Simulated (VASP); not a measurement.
A convergence study with VASP on Dy (hcp): one setting is varied, all else stays as given below, so the limit is that of these other settings.

```yaml
crystal:
  lattice:
    - [1.79500, -3.10903, 0.00000]
    - [1.79500, 3.10903, 0.00000]
    - [0.00000, 0.00000, 5.65000]
  atoms:
    - { symbol: Dy, position: [0.33333, 0.66667, 0.25000] }
    - { symbol: Dy, position: [0.66667, 0.33333, 0.75000] }
```

Level of theory: PBE GGA, VASP's PBE PAW potentials (set 64) (plane waves; VASP). The tightest run used: 550 eV cut-off, 21×21×11 Γ-centred mesh, tetrahedra with Blöchl corrections, potentials Dy_3.

The 4f electrons are frozen in the core of the lanthanide potential, so 4f levels and their magnetism are missing.

Task: The settings run are 3×3×2 mesh; 4×4×2 mesh; 5×5×3 mesh; 6×6×3 mesh; 7×7×4 mesh; 8×8×4 mesh; 9×9×5 mesh; 10×10×5 mesh; 11×11×6 mesh; 12×12×6 mesh; 13×13×7 mesh; 14×14×8 mesh; 15×15×8 mesh; 16×16×9 mesh; 17×17×9 mesh; 18×18×10 mesh; 19×19×10 mesh; 20×20×11 mesh; 21×21×11 mesh. From which on does the stress (every component) stay within 0.5 GPa of the tightest run?

Result: From 7×7×4 mesh on: it is off by 0.27 there and by no more than 0.5 in any finer run, while 6×6×3 mesh is off by 0.55.
| setting | E (eV/atom) | pressure (GPa) | irreducible k-points | difference judged (GPa) |
|---|---|---|---|---|
| 3×3×2 mesh | -4.5211 | -0.79 | 6 | 1.33 |
| 4×4×2 mesh | -4.5225 | 0.75 | 8 | 0.56 |
| 5×5×3 mesh | -4.5112 | 0.61 | 10 | 0.49 |
| 6×6×3 mesh | -4.5499 | -0.03 | 14 | 0.55 |
| 7×7×4 mesh | -4.5349 | 0.61 | 24 | 0.27 |
| 8×8×4 mesh | -4.5334 | 0.58 | 30 | 0.20 |
| 9×9×5 mesh | -4.5332 | 0.25 | 36 | 0.32 |
| 10×10×5 mesh | -4.5327 | 0.25 | 42 | 0.32 |
| 11×11×6 mesh | -4.5337 | 0.51 | 64 | 0.17 |
| 12×12×6 mesh | -4.5328 | 0.51 | 76 | 0.17 |
| 13×13×7 mesh | -4.5310 | 0.40 | 84 | 0.14 |
| 14×14×8 mesh | -4.5334 | 0.48 | 120 | 0.11 |
| 15×15×8 mesh | -4.5333 | 0.48 | 135 | 0.11 |
| 16×16×9 mesh | -4.5322 | 0.42 | 150 | 0.02 |
| 17×17×9 mesh | -4.5322 | 0.42 | 165 | 0.02 |
| 18×18×10 mesh | -4.5329 | 0.47 | 222 | 0.09 |
| 19×19×10 mesh | -4.5329 | 0.47 | 240 | 0.09 |
| 20×20×11 mesh | -4.5326 | 0.43 | 264 | 0.01 |
| 21×21×11 mesh | -4.5327 | 0.43 | 288 | 0.00 |

The crystal is elemental Dy, a metal, in the hcp structure. The cell was not relaxed at this level.
